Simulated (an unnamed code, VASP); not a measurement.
## SnTeSe in two plane-wave programs

One calculation is typed for both programs; each brings its own data sets. How far apart do they land? The cell is taken from a series of runs on this material, whose earlier steps may have relaxed, scaled, displaced or heated it; both programs get it as it stands.

Program: the unnamed code. Level of theory: plane waves, with VASP 6.6.1 beside it; PBE. Results are calculated unless marked as measured.

**1. Starting point**

The cell holds 3 atoms: 1 Sn, 1 Se and 1 Te. Cell: a = 4.112 Å, b = 4.023 Å, c = 30.000 Å, α = 90.0°, β = 90.0°, γ = 120.7°. Vacuum lies along c.

**2. VASP: zone-centre phonons, PBE**

Second derivatives magnify differences that forces hide, and they need a tight electronic threshold.

Lines of VASP's logs that name or quote its potential files are left out.

INCAR reads:

```
SYSTEM = SnTeSe
PREC = Accurate
ENCUT = 500
EDIFF = 1E-08
NELM = 120
ISMEAR = 1
SIGMA = 0.2
LREAL = .FALSE.
ALGO = Normal
GGA = PE
NBANDS = 19
LORBIT = 11
LWAVE = .FALSE.
LCHARG = .FALSE.
ISIF = 2
IBRION = 8
LASPH = .TRUE.
GGA_COMPAT = .FALSE.
NELMDL = -8
KPAR = 2
```

POSCAR reads:

```
SnTeSe
1.0
    4.1123906471      0.0000000000      0.0000000000
   -2.0561953235      3.4577036608      0.0000000000
    0.0000000000      0.0000000000     30.0000000000
Sn Se Te
1 1 1
Direct
    0.0015139841      0.0030279682      0.3351191840
    0.3347229900      0.6694459800      0.3866672510
    0.6637630260      0.3275260519      0.2748802315
```

KPOINTS reads:

```
Automatic mesh
0
Gamma
12 12 1
0 0 0
```

PAW data sets: Sn_d, Se and Te (PBE family, release 64).

Command:

```bash
> mpirun -np 2 vasp_std
```

Numbers of over 12 decimals in the logs are rounded to 6 here.

The log of the run:

```text
[banner, memory and clock lines left out]
running    2 mpi-ranks, on    1 nodes
 distrk:  each k-point on    1 cores,    2 groups
 distr:  one band on    1 cores,    1 groups

 POSCAR found type information on POSCAR SnSeTe
 POSCAR found :  3 types and       3 ions
 LDA part: xc-table for (Slater+PW92), standard interpolation
 POSCAR, INCAR and KPOINTS ok, starting setup
 FFT: planning ... GRIDC
 FFT: planning ... GRID_SOFT
 FFT: planning ... GRID
 WAVECAR not read
 entering main loop
       N       E                     dE             d eps       ncg     rms          rms(c)
DAV:   1     0.164654097551E+03    0.16465E+03   -0.99193E+03  1978   0.964E+02
DAV:   2     0.755172159475E+01   -0.15710E+03   -0.15361E+03  2181   0.208E+02
DAV:   3    -0.106043007466E+02   -0.18156E+02   -0.18051E+02  2069   0.808E+01
DAV:   4    -0.111819625573E+02   -0.57766E+00   -0.57653E+00  2255   0.173E+01
DAV:   5    -0.111974426168E+02   -0.15480E-01   -0.15479E-01  2439   0.264E+00
DAV:   6    -0.111975910454E+02   -0.14843E-03   -0.14843E-03  2337   0.239E-01
DAV:   7    -0.111975975149E+02   -0.64695E-05   -0.64696E-05  2493   0.440E-02
DAV:   8    -0.111975976072E+02   -0.92328E-07   -0.92423E-07  2351   0.537E-03    0.556E+00
DAV:   9    -0.110072473617E+02    0.19035E+00   -0.62412E-01  2112   0.633E+00    0.340E+00
DAV:  10    -0.110037361287E+02    0.35112E-02   -0.27847E-01  1788   0.314E+00    0.834E-01
DAV:  11    -0.109982973949E+02    0.54387E-02   -0.55197E-02  2085   0.136E+00    0.308E-01
DAV:  12    -0.109976067902E+02    0.69060E-03   -0.42743E-03  2024   0.514E-01    0.208E-01
DAV:  13    -0.109976606268E+02   -0.53837E-04   -0.15200E-03  1952   0.190E-01    0.743E-02
DAV:  14    -0.109976477573E+02    0.12869E-04   -0.44530E-04  2127   0.102E-01    0.280E-02
[...]
DAV:  24    -0.109978423553E+02   -0.17703E-05   -0.48519E-08  1746   0.588E-04    0.142E-04
DAV:  25    -0.109978429613E+02   -0.60604E-06   -0.31239E-09  1803   0.228E-04    0.146E-04
DAV:  26    -0.109978434060E+02   -0.44474E-06   -0.24360E-09  1496   0.166E-04    0.494E-05
DAV:  27    -0.109978436333E+02   -0.22727E-06   -0.31187E-10  1724   0.114E-04    0.642E-05
DAV:  28    -0.109978437139E+02   -0.80634E-07    0.77675E-10  1684   0.745E-05    0.185E-05
DAV:  29    -0.109978437513E+02   -0.37343E-07    0.11059E-09  1724   0.480E-05    0.171E-05
DAV:  30    -0.109978437629E+02   -0.11606E-07    0.12535E-09  1663   0.298E-05    0.691E-06
DAV:  31    -0.109978437670E+02   -0.41446E-08    0.12974E-09  1427   0.139E-05
   1 F= -.10997844E+02 E0= -.10997772E+02  d E =-.215576E-03
 Linear response reoptimize wavefunctions to high precision
DAV:   1    -0.109978437703E+02   -0.32401E-08    0.12917E-09  1617   0.113E-05
DAV:   2    -0.109978437702E+02    0.40018E-10    0.12983E-09  1246   0.428E-06
DAV:   3    -0.109978437702E+02   -0.14552E-10    0.13017E-09  1117   0.235E-06
 Linear response DOF=           9
 Linear response progress:
  Degree of freedom:   1/  9
       N       E                     dE             d eps       ncg     rms          rms(c)
RMM:   1    -0.210381299788E+00   -0.21038E+00    0.59211E-01  3326   0.124E+01
RMM:   2    -0.215825672740E+00   -0.54444E-02   -0.14440E-02  5103   0.859E-01    0.795E-02
RMM:   3    -0.215720845580E+00    0.10483E-03   -0.11954E-03  5549   0.242E-01    0.418E-02
RMM:   4    -0.215502613889E+00    0.21823E-03   -0.14452E-04  5724   0.792E-02    0.202E-02
RMM:   5    -0.215383098908E+00    0.11951E-03   -0.20795E-05  5563   0.334E-02    0.534E-03
RMM:   6    -0.215385234701E+00   -0.21358E-05   -0.13780E-05  6265   0.127E-02    0.271E-03
RMM:   7    -0.215392739091E+00   -0.75044E-05   -0.67092E-07  5965   0.493E-03    0.259E-04
RMM:   8    -0.215392655719E+00    0.83373E-07   -0.11213E-06  6333   0.200E-03    0.242E-04
RMM:   9    -0.215394107577E+00   -0.14519E-05    0.24990E-08  6076   0.890E-04    0.424E-05
RMM:  10    -0.215394129390E+00   -0.21812E-07   -0.34297E-07  6524   0.412E-04    0.161E-05
RMM:  11    -0.215394082581E+00    0.46809E-07   -0.14083E-08  6366   0.196E-04    0.124E-05
RMM:  12    -0.215394061962E+00    0.20619E-07   -0.15989E-09  6339   0.102E-04    0.571E-06
[...]
RMM:  14    -0.236841233827E+00   -0.12328E-06   -0.90784E-08  3457   0.112E-04    0.157E-05
RMM:  15    -0.236841276321E+00   -0.42494E-07    0.20875E-08  3592   0.571E-05    0.727E-06
RMM:  16    -0.236841234954E+00    0.41367E-07    0.85688E-09  3460   0.386E-05    0.729E-06
RMM:  17    -0.236841304966E+00   -0.70013E-07    0.98869E-09  3462   0.250E-05    0.243E-06
RMM:  18    -0.236841320253E+00   -0.15287E-07    0.93812E-09  3322   0.212E-05    0.268E-06
RMM:  19    -0.236841307814E+00    0.12440E-07    0.77347E-09  3463   0.103E-05    0.931E-07
RMM:  20    -0.236841305389E+00    0.24242E-08    0.28374E-10  3218   0.625E-06    0.908E-07
 first order change of Fermi-energy   0.12232E+01
 force on displaced ion       1 direction 3 :  -0.000  -0.167 -10.355
 Linear response progress:
  Degree of freedom:   4/  9
       N       E                     dE             d eps       ncg     rms          rms(c)
RMM:   1    -0.809129686417E-01   -0.80913E-01    0.82581E-02  6433   0.135E+00
RMM:   2    -0.800929692791E-01    0.82000E-03   -0.27256E-03  4787   0.259E-01    0.839E-02
[...]
RMM:  12    -0.801683731979E-01   -0.34396E-07    0.45929E-08  3307   0.184E-05    0.366E-06
RMM:  13    -0.801683822640E-01   -0.90661E-08    0.33351E-08  3463   0.997E-06    0.232E-06
 first order change of Fermi-energy  -0.10788E-01
 force on displaced ion       2 direction 2 :  -0.000  -2.152  -0.233
 Linear response progress:
  Degree of freedom:   6/  9
       N       E                     dE             d eps       ncg     rms          rms(c)
RMM:   1    -0.111105025247E+00   -0.11111E+00    0.82214E-02  3699   0.140E+00
RMM:   2    -0.109568627261E+00    0.15364E-02   -0.25004E-03  2934   0.240E-01    0.785E-02
RMM:   3    -0.109347112422E+00    0.22151E-03   -0.23583E-04  3174   0.809E-02    0.408E-02
RMM:   4    -0.109307529937E+00    0.39582E-04   -0.55925E-05  3074   0.380E-02    0.248E-02
RMM:   5    -0.109286892027E+00    0.20638E-04   -0.30692E-05  3169   0.300E-02    0.849E-03
RMM:   6    -0.109283067270E+00    0.38248E-05   -0.23886E-06  3319   0.967E-03    0.371E-03
RMM:   7    -0.109282051394E+00    0.10159E-05   -0.44352E-07  3150   0.366E-03    0.885E-04
RMM:   8    -0.109284016373E+00   -0.19650E-05   -0.34332E-08  3082   0.139E-03    0.373E-04
RMM:   9    -0.109285532823E+00   -0.15164E-05   -0.40296E-08  3324   0.805E-04    0.169E-04
RMM:  10    -0.109286861454E+00   -0.13286E-05   -0.84183E-08  3244   0.563E-04    0.862E-05
RMM:  11    -0.109288336823E+00   -0.14754E-05   -0.38968E-07  3162   0.456E-04    0.619E-05
RMM:  12    -0.109289096730E+00   -0.75991E-06    0.25531E-07  3265   0.286E-04    0.314E-05
RMM:  13    -0.109289089276E+00    0.74541E-08   -0.25580E-07  3582   0.104E-04    0.179E-05
RMM:  14    -0.109289086473E+00    0.28028E-08   -0.93209E-08  3289   0.855E-05    0.108E-05
 first order change of Fermi-energy  -0.23653E+00
 force on displaced ion       2 direction 3 :  -0.000  -0.235  -6.984
 Linear response progress:
  Degree of freedom:   7/  9
       N       E                     dE             d eps       ncg     rms          rms(c)
RMM:   1    -0.444071939603E-01   -0.44407E-01    0.32951E-02  6330   0.893E-01
RMM:   2    -0.441294346647E-01    0.27776E-03   -0.21135E-03  5010   0.234E-01    0.623E-02
RMM:   3    -0.442464560696E-01   -0.11702E-03   -0.14304E-04  5475   0.694E-02    0.426E-02
RMM:   4    -0.443721191267E-01   -0.12566E-03   -0.20345E-05  5594   0.284E-02    0.135E-02
RMM:   5    -0.444261967735E-01   -0.54078E-04   -0.20370E-06  5793   0.103E-02    0.305E-03
RMM:   6    -0.444284051514E-01   -0.22084E-05   -0.16224E-07  5617   0.374E-03    0.496E-04
RMM:   7    -0.444294675706E-01   -0.10624E-05   -0.12347E-07  5911   0.989E-04    0.227E-04
RMM:   8    -0.444302944133E-01   -0.82684E-06   -0.12673E-07  5592   0.360E-04    0.388E-05
RMM:   9    -0.444303355254E-01   -0.41112E-07    0.15736E-07  6382   0.114E-04    0.198E-05
RMM:  10    -0.444303004660E-01    0.35059E-07   -0.45925E-08  5641   0.449E-05    0.655E-06
RMM:  11    -0.444303245072E-01   -0.24041E-07   -0.44738E-08  6268   0.149E-05    0.393E-06
RMM:  12    -0.444303474704E-01   -0.22963E-07    0.77580E-10  5805   0.574E-06    0.114E-06
RMM:  13    -0.444303524266E-01   -0.49562E-08    0.16207E-08  4734   0.295E-06    0.282E-07
 first order change of Fermi-energy  -0.99380E-04
 force on displaced ion       3 direction 1 :  -1.961   0.002   0.000
 Linear response progress:
  Degree of freedom:   8/  9
       N       E                     dE             d eps       ncg     rms          rms(c)
RMM:   1    -0.437841670461E-01   -0.43784E-01    0.32062E-02  3683   0.881E-01
RMM:   2    -0.436136018102E-01    0.17057E-03   -0.20213E-03  2930   0.231E-01    0.625E-02
RMM:   3    -0.437291642564E-01   -0.11556E-03   -0.13685E-04  3211   0.685E-02    0.410E-02
RMM:   4    -0.438583623425E-01   -0.12920E-03   -0.21505E-05  3226   0.284E-02    0.123E-02
RMM:   5    -0.439085664390E-01   -0.50204E-04   -0.23934E-06  3376   0.104E-02    0.336E-03
RMM:   6    -0.439082400528E-01    0.32639E-06   -0.26492E-07  3219   0.312E-03    0.182E-03
RMM:   7    -0.439101475844E-01   -0.19075E-05   -0.11889E-07  3246   0.190E-03    0.345E-04
RMM:   8    -0.439115073094E-01   -0.13597E-05   -0.59333E-09  3319   0.549E-04    0.157E-04
RMM:   9    -0.439119997117E-01   -0.49240E-06    0.24986E-08  3289   0.253E-04    0.291E-05
RMM:  10    -0.439119933230E-01    0.63887E-08    0.53172E-08  3528   0.869E-05    0.154E-05
 first order change of Fermi-energy  -0.16897E+00
 force on displaced ion       3 direction 2 :  -0.000  -1.787   0.157
 Linear response progress:
  Degree of freedom:   9/  9
       N       E                     dE             d eps       ncg     rms          rms(c)
RMM:   1    -0.747926491300E-01   -0.74793E-01    0.45656E-02  3696   0.988E-01
RMM:   2    -0.742435342339E-01    0.54911E-03   -0.20759E-03  3102   0.219E-01    0.892E-02
RMM:   3    -0.740734978315E-01    0.17004E-03   -0.21350E-04  3083   0.756E-02    0.578E-02
RMM:   4    -0.741116462367E-01   -0.38148E-04   -0.47073E-05  3046   0.336E-02    0.333E-02
RMM:   5    -0.740953768985E-01    0.16269E-04   -0.13820E-05  3174   0.205E-02    0.107E-02
RMM:   6    -0.740948714882E-01    0.50541E-06   -0.11723E-06  3089   0.691E-03    0.706E-03
RMM:   7    -0.740943677112E-01    0.50378E-06   -0.45071E-07  3182   0.405E-03    0.163E-03
RMM:   8    -0.740953187280E-01   -0.95102E-06   -0.53684E-08  3223   0.125E-03    0.538E-04
RMM:   9    -0.740976289888E-01   -0.23103E-05   -0.19720E-07  3273   0.850E-04    0.361E-04
RMM:  10    -0.740986274066E-01   -0.99842E-06   -0.25521E-07  3484   0.353E-04    0.205E-04
RMM:  11    -0.741003165860E-01   -0.16892E-05   -0.30169E-07  3268   0.511E-04    0.115E-04
RMM:  12    -0.741003323676E-01   -0.15782E-07   -0.58778E-07  3483   0.149E-04    0.461E-05
RMM:  13    -0.741006669600E-01   -0.33459E-06   -0.86834E-08  3380   0.208E-04    0.229E-05
RMM:  14    -0.741006882856E-01   -0.21326E-07    0.56118E-08  3278   0.716E-05    0.253E-05
RMM:  15    -0.741006718033E-01    0.16482E-07   -0.71958E-08  3310   0.926E-05    0.168E-05
RMM:  16    -0.741006935401E-01   -0.21737E-07    0.63058E-08  3301   0.283E-05    0.105E-05
RMM:  17    -0.741007220570E-01   -0.28517E-07   -0.11095E-08  3255   0.366E-05    0.370E-06
RMM:  18    -0.741007330059E-01   -0.10949E-07    0.50501E-08  3292   0.147E-05    0.181E-06
RMM:  19    -0.741007354107E-01   -0.24049E-08    0.61297E-09  3023   0.137E-05    0.307E-06
 first order change of Fermi-energy  -0.98755E+00
 force on displaced ion       3 direction 3 :   0.000   0.156  -5.267
 Linear response finished
```

Hardware: 2 MPI ranks of AMD EPYC 7R43 (Zen 3), shared host.

OUTCAR, selected parts (step 2):

```text
ion  position               nearest neighbor table
   1  0.002  0.003  0.335-   2 2.78   2 2.82   2 2.82   3 2.95   3 2.96   3 2.96
   2  0.335  0.669  0.387-   1 2.78   1 2.82   1 2.82
   3  0.664  0.328  0.275-   1 2.95   1 2.96   1 2.96

  LATTYP: Found a base centered orthorhombic cell.
 ALAT       =     4.1123906471
 B/A-ratio  =     1.6816027258
 C/A-ratio  =     7.2950268042

 Subroutine GETGRP returns: Found  2 space group operations
 (whereof  2 operations were pure point group operations)

The static configuration has the point symmetry C_1h.

 Found     43 irreducible k-points:

   k-points           NKPTS =     43   k-points in BZ     NKDIM =     43   number of bands    NBANDS=     19

   dimension x,y,z NGX =    30 NGY =   30 NGZ =  224
   dimension x,y,z NGXF=    60 NGYF=   60 NGZF=  448

   ENCUT  =  500.0 eV  36.75 Ry    6.06 a.u.   7.50  7.33 54.70*2*pi/ulx,y,z

   NELECT =      26.0000    total number of electrons

 k-points in reciprocal lattice and weights: Automatic mesh
   0.00000000  0.00000000  0.00000000       0.007
   0.08333333  0.00000000  0.00000000       0.028
   0.16666667  0.00000000  0.00000000       0.028
   0.25000000  0.00000000  0.00000000       0.028
   0.33333333  0.00000000  0.00000000       0.028
   0.41666667  0.00000000  0.00000000       0.028
   0.50000000  0.00000000  0.00000000       0.014
   0.00000000  0.08333333  0.00000000       0.014
   0.08333333  0.08333333  0.00000000       0.028
[...]
0.16666667  0.41666667  0.00000000       0.014
   0.00000000  0.50000000  0.00000000       0.007

 average (electrostatic) potential at core
       1-110.4080       2 -61.1695       3 -97.0656

  Total       -0.9481882     -0.4726921      0.0265486     -0.0000000      0.0013459      0.0000000
  in kB       -3.5612440     -1.7753562      0.0997123     -0.0000000      0.0050551      0.0000000
  external PRESSURE =      -1.7456293 kB  Pullay stress =       0.0000000 kB

  energy-cutoff  :      500.00
  volume of cell :      426.58
      direct lattice vectors                 reciprocal lattice vectors
     4.112390647  0.000000000  0.000000000     0.243167560  0.144604642  0.000000000
    -2.056195323  3.457703661  0.000000000     0.000000000  0.289209284  0.000000000
     0.000000000  0.000000000 30.000000000     0.000000000  0.000000000  0.033333333

 POSITION                                       TOTAL-FORCE (eV/Angst)
 -----------------------------------------------------------------------------------
      0.00000      0.01047     10.05358         0.000000      0.000192     -0.007407
      0.00000      2.31475     11.60002         0.000000      0.000494      0.015440
      2.05620      1.13249      8.24641        -0.000000     -0.000686     -0.008033
 -----------------------------------------------------------------------------------
    total drift:                               -0.000000      0.000083     -0.000608

 Eigenvectors and eigenvalues of the dynamical matrix
 ----------------------------------------------------

   1 f  =    6.124966 THz    38.484294 2PiTHz  204.306860 cm-1    25.330811 meV
             X         Y         Z           dx          dy          dz
      0.000000  0.010470 10.053576    -0.000000   -0.025707   -0.721746
      0.000000  2.314746 11.600018     0.000000    0.040914    0.669393
      2.056195  1.132488  8.246407    -0.000000   -0.007552    0.169126

   2 f  =    3.949932 THz    24.818155 2PiTHz  131.755549 cm-1    16.335599 meV
             X         Y         Z           dx          dy          dz
      0.000000  0.010470 10.053576    -0.000000   -0.061153    0.336993
      0.000000  2.314746 11.600018     0.000000    0.022807    0.551820
      2.056195  1.132488  8.246407     0.000000    0.040882   -0.758946

   3 f  =    3.478049 THz    21.853226 2PiTHz  116.015226 cm-1    14.384048 meV
             X         Y         Z           dx          dy          dz
      0.000000  0.010470 10.053576    -0.000000   -0.740870    0.007834
      0.000000  2.314746 11.600018     0.000000    0.628594   -0.067312
      2.056195  1.132488  8.246407     0.000000    0.222161    0.045090

   4 f  =    3.149448 THz    19.788566 2PiTHz  105.054280 cm-1    13.025065 meV
             X         Y         Z           dx          dy          dz
      0.000000  0.010470 10.053576     0.753616   -0.000000    0.000000
      0.000000  2.314746 11.600018    -0.607771    0.000000   -0.000000
      2.056195  1.132488  8.246407    -0.250353    0.000000    0.000000

   5 f  =    2.395090 THz    15.048797 2PiTHz   79.891615 cm-1     9.905293 meV
             X         Y         Z           dx          dy          dz
      0.000000  0.010470 10.053576    -0.256717   -0.000000   -0.000000
      0.000000  2.314746 11.600018    -0.622767   -0.000000   -0.000000
      2.056195  1.132488  8.246407     0.739092    0.000000    0.000000

   6 f  =    2.240897 THz    14.079970 2PiTHz   74.748271 cm-1     9.267600 meV
             X         Y         Z           dx          dy          dz
      0.000000  0.010470 10.053576     0.000000   -0.283828   -0.028369
      0.000000  2.314746 11.600018     0.000000   -0.600509   -0.003850
      2.056195  1.132488  8.246407    -0.000000    0.746413    0.029635

   7 f/i=    0.002091 THz     0.013136 2PiTHz    0.069739 cm-1     0.008647 meV
             X         Y         Z           dx          dy          dz
      0.000000  0.010470 10.053576     0.000000   -0.090183   -0.597072
      0.000000  2.314746 11.600018     0.000000   -0.073394   -0.487304
      2.056195  1.132488  8.246407     0.000000   -0.093953   -0.619429

   8 f/i=    0.003893 THz     0.024458 2PiTHz    0.129845 cm-1     0.016099 meV
             X         Y         Z           dx          dy          dz
      0.000000  0.010470 10.053576     0.605111    0.000000    0.000000
      0.000000  2.314746 11.600018     0.492722    0.000000    0.000000
      2.056195  1.132488  8.246407     0.625352    0.000000    0.000000

   9 f/i=    0.004572 THz     0.028728 2PiTHz    0.152514 cm-1     0.018909 meV
             X         Y         Z           dx          dy          dz
      0.000000  0.010470 10.053576     0.000000   -0.598347    0.090315
      0.000000  2.314746 11.600018     0.000000   -0.486495    0.073460
      2.056195  1.132488  8.246407     0.000000   -0.618835    0.093773

 ELASTIC MODULI CONTR FROM IONIC RELAXATION (kBar)
 Direction    XX          YY          ZZ          XY          YZ          ZX
 --------------------------------------------------------------------------------
 XX         -30.7938    -27.4156    -62.9970     -0.0000      4.9347      0.0000
 YY         -27.4156    -49.0571    -71.2255     -0.0000    -10.3668     -0.0000
 ZZ         -62.9970    -71.2255   -144.8198     -0.0000      0.5986      0.0000
 XY          -0.0000     -0.0000     -0.0000     -6.6376     -0.0000     -1.3502
 YZ           4.9347    -10.3668      0.5986     -0.0000    -17.2169     -0.0000
 ZX           0.0000     -0.0000      0.0000     -1.3502     -0.0000    -62.3496
 --------------------------------------------------------------------------------
```

[end of part 1 of 2]

[Lines on the potential files, build, host, timing and source positions are cut from VASP's logs without a mark.]

[Logs are printed without paths, hosts, clocks, repeated set-up lines and the standing remarks that a program may print on its own settings, such as how far it seeks lower states.]

[Hosts, paths, dates, database ids (printed as entryN), source tags and the programs' standing remarks are cut or masked in the printed files.]

[VASP runs that did not converge can be left out without a line of their own.]
